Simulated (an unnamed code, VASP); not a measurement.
# PbF2 in two plane-wave programs, part 2 of 2

One calculation is typed for both programs; each brings its own data sets. How far apart do they land? The structure shown is the start of the unnamed-code relaxation below; VASP solves that cell, so the two are compared at the walk's first step.

VASP 6.6.1 and the unnamed code.

So far: The structure; the unnamed code: relaxation, PBEsol; VASP: single point, PBEsol, start cell.

### 3. VASP: single point, PBEsol, start cell (continued)

Level of this step: PBEsol; plane waves and PAW (Pb_d, F) (VASP).

Numbers of over 12 decimals in the logs are rounded to 6 here.

From OUTCAR (step 3):

```text
ion  position               nearest neighbor table
   1  0.001  0.997  0.359-   9 2.40   7 2.44   7 2.44   6 2.50   6 2.50   4 2.65   3 3.91   3 3.91
                             2 4.02   2 4.02
   2  0.332  0.336  0.338-   5 2.40   4 2.44   4 2.44   8 2.50   8 2.50   7 2.65   3 3.91   3 3.91
                             1 4.02   1 4.02
   3  0.667  0.667  0.349-   8 2.44   6 2.44   5 2.50   9 2.50   5 2.50   9 2.50   1 3.91   2 3.91
                             2 3.91   1 3.91
   4  0.874  0.251  0.379-   2 2.44   2 2.44   1 2.65
   5  0.229  0.541  0.379-   2 2.40   3 2.50   3 2.50
   6  0.563  0.874  0.391-   3 2.44   1 2.50   1 2.50
   7  0.459  0.082  0.318-   1 2.44   1 2.44   2 2.65
   8  0.770  0.459  0.306-   3 2.44   2 2.50   2 2.50
   9  0.104  0.792  0.318-   1 2.40   3 2.50   3 2.50

  LATTYP: Found a base centered orthorhombic cell.
 ALAT       =     3.9217950000
 B/A-ratio  =     5.1961522721
 C/A-ratio  =     7.3125484631

 Subroutine GETGRP returns: Found  4 space group operations
 (whereof  2 operations were pure point group operations)

The static configuration has the point symmetry C_1h.
 The point group associated with its full space group is C_2h.

 Found     13 irreducible k-points:

   k-points           NKPTS =     13   k-points in BZ     NKDIM =     13   number of bands    NBANDS=     52

   dimension x,y,z NGX =    30 NGY =   80 NGZ =  216
   dimension x,y,z NGXF=    60 NGYF=  160 NGZF=  432

   ENCUT  =  520.0 eV  38.22 Ry    6.18 a.u.   7.29 19.29 53.32*2*pi/ulx,y,z

   NELECT =      84.0000    total number of electrons

 k-points in reciprocal lattice and weights: Automatic mesh
   0.00000000  0.00000000  0.00000000       0.028
   0.16666667 -0.00000000  0.00000000       0.111
   0.33333333  0.00000000  0.00000000       0.111
   0.50000000  0.00000000  0.00000000       0.056
   0.00000000  0.16666667  0.00000000       0.056
   0.33333333  0.16666667  0.00000000       0.056
   0.50000000  0.16666667  0.00000000       0.111
  -0.33333333  0.16666667  0.00000000       0.111
  -0.16666667  0.16666667  0.00000000       0.111
   0.00000000  0.33333333  0.00000000       0.056
  -0.33333333  0.33333333  0.00000000       0.056
  -0.16666667  0.33333333  0.00000000       0.111
   0.00000000  0.50000000  0.00000000       0.028

 dipolmoment           0.000000      0.000000      0.000002 electrons x Angstroem

 average (electrostatic) potential at core
       1-100.7524       2-100.7524       3-100.8496       4 -82.6808       5 -83.0495
       6 -82.7466       7 -82.6808       8 -82.7466       9 -83.0495

 E-fermi :  -4.0198

 k-point     1 :       0.0000    0.0000    0.0000
  band No.  band energies     occupation
    ...
     38      -7.5614      2.00000
     39      -7.4771      2.00000
     40      -7.1676      2.00000
     41      -6.2988      2.00000
     42      -6.1413      2.00000
     43      -2.2662      0.00000
     44      -1.3650      0.00000
     45      -1.1776      0.00000
     46      -0.3428      0.00000
     47      -0.2264      0.00000
    ...

 k-point     2 :       0.1667   -0.0000    0.0000
  band No.  band energies     occupation
    ...
     38      -7.5176      2.00000
     39      -7.4623      2.00000
     40      -6.9012      2.00000
     41      -6.2028      2.00000
     42      -6.0212      2.00000
     43      -1.9425      0.00000
     44      -1.0340      0.00000
     45      -0.8500      0.00000
     46      -0.3185      0.00000
     47      -0.2735      0.00000
    ...

 k-point     3 :       0.3333    0.0000    0.0000
  band No.  band energies     occupation
    ...
     38      -7.4948      2.00000
     39      -7.4768      2.00000
     40      -6.3551      2.00000
     41      -6.0251      2.00000
     42      -5.8465      2.00000
     43      -1.2381      0.00000
     44      -1.0319      0.00000
     45      -0.4977      0.00000
     46      -0.2689      0.00000
     47      -0.1404      0.00000
    ...

  Total       -1.7352790     -1.7167800     -0.9303951      0.0000001     -0.0248579      0.0000000
  in kB       -2.4260771     -2.4002138     -1.3007766      0.0000001     -0.0347535      0.0000000
  external PRESSURE =      -2.0423558 kB  Pullay stress =       0.0000000 kB

  energy-cutoff  :      520.00
  volume of cell :     1145.98
      direct lattice vectors                 reciprocal lattice vectors
     3.921795000  0.000000000  0.000000000     0.254985281 -0.049071929  0.000000000
     1.960897000 10.189122000  0.000000000     0.000000000  0.098143883  0.000000000
     0.000000000  0.000000000 28.678316000     0.000000000  0.000000000  0.034869551

 POSITION                                       TOTAL-FORCE (eV/Angst)
 -----------------------------------------------------------------------------------
      1.96090     10.15959     10.30589        -0.000000      0.088509      0.009147
      1.96090      3.42590      9.69410         0.000000     -0.088509     -0.009147
      3.92179      6.79275     10.00000         0.000000      0.000000      0.000000
      3.92179      2.56238     10.87105         0.000000     -0.050386     -0.169316
      1.96090      5.51521     10.87128         0.000000     -0.007586     -0.108409
      3.92179      8.90427     11.21958        -0.000000      0.008852     -0.054118
      1.96090      0.83399      9.12895        -0.000000      0.050386      0.169316
      3.92179      4.68122      8.78042         0.000000     -0.008852      0.054118
      1.96090      8.07028      9.12871        -0.000000      0.007586      0.108409
 -----------------------------------------------------------------------------------
    total drift:                                0.000057     -0.000146     -0.000186

  FREE ENERGIE OF THE ION-ELECTRON SYSTEM (eV)
  ---------------------------------------------------
  free  energy   TOTEN  =       -43.3662780447 eV

  energy  without entropy=      -43.3662780447  energy(sigma->0) =      -43.36627804

 vacuum level on the upper side and lower side of the slab         1.225         1.225

 total charge
# of ion       s       p       d       tot
------------------------------------------
    1        1.521   0.325   9.869  11.714
    2        1.521   0.325   9.869  11.714
    3        1.531   0.315   9.870  11.717
    4        1.739   4.300   0.000   6.039
    5        1.740   4.305   0.000   6.045
    6        1.740   4.306   0.000   6.046
    7        1.739   4.300   0.000   6.039
    8        1.740   4.306   0.000   6.046
    9        1.740   4.305   0.000   6.045
--------------------------------------------------
tot         15.011  26.786  29.608  71.406

[... 3 further parts left out ...]
```

The run ends at a pressure of -0.20 GPa, with forces up to 0.18 eV/Å.

### 4. Side by side

Known differences besides the potentials themselves: fixed occupations in the unnamed code, narrow Gaussian smearing in VASP; the unnamed code cuts the interaction across the vacuum, VASP repeats the sheet with a dipole correction (LDIPOL); the unnamed code makes its cores anew for this functional, VASP keeps those of its PBE data sets; the unnamed code takes its cutoff from its data sets, VASP runs at 520 eV. Total energies have different zeros and are not compared.

Forces (eV/Å; atoms numbered as in POSCAR):

| atom | unnamed code x, y, z | VASP x, y, z |
| --- | --- | --- |
| Pb1 | 0.000, 0.078, -0.001 | 0.000, 0.089, 0.009 |
| Pb2 | 0.000, -0.078, 0.001 | 0.000, -0.089, -0.009 |
| Pb3 | 0.000, 0.000, 0.000 | 0.000, 0.000, 0.000 |
| F4 | 0.000, -0.043, -0.177 | 0.000, -0.050, -0.169 |
| F5 | 0.000, -0.014, -0.116 | 0.000, -0.008, -0.108 |
| F6 | 0.000, 0.006, -0.062 | 0.000, 0.009, -0.054 |
| F7 | 0.000, 0.043, 0.177 | 0.000, 0.050, 0.169 |
| F8 | 0.000, -0.006, 0.062 | 0.000, -0.009, 0.054 |
| F9 | 0.000, 0.014, 0.116 | 0.000, 0.008, 0.108 |

The forces differ by 6.1 meV/Å r.m.s., which is 9.6 % of the r.m.s. force of 0.063 eV/Å (both taken over all components). Where the cell holds vacuum, a pressure given here is an average over it and none of the material.

### 5. What came out

```yaml
r_m_s_force_difference_single_point_pbesol_start_cell: 6.1 meV/Å
```

**Reading.** The r.m.s. force difference is 6.1 meV/Å (single point, PBEsol, start cell), within the 12 meV/Å picked in this series as the mark of a large difference. How closely two codes agree says nothing of how well the functional describes the real material.

What the underlying runs cost (PBEsol, PbF2, 9 atoms, k-mesh 6×6×1), on shared hosts:

| program | run | cutoff | hardware | wall time |
| --- | --- | --- | --- | --- |
| VASP | SCF | 520 eV | 2 MPI ranks of Intel Xeon Platinum 8375C at 2.90GHz (Ice Lake) | not given |
| unnamed code | cell relaxation | 420 eV | 8 threads of Intel Xeon Platinum 8488C (Sapphire Rapids) | 3.5 min |

[Lines on the potential files, build, host, timing and source positions are cut from VASP's logs without a mark.]

[Logs are printed without paths, hosts, clocks, repeated set-up lines and the standing remarks that a program may print on its own settings, such as how far it seeks lower states.]

[Hosts, paths, dates, database ids (printed as entryN), source tags and the programs' standing remarks are cut or masked in the printed files.]

[VASP runs that did not converge can be left out without a line of their own.]
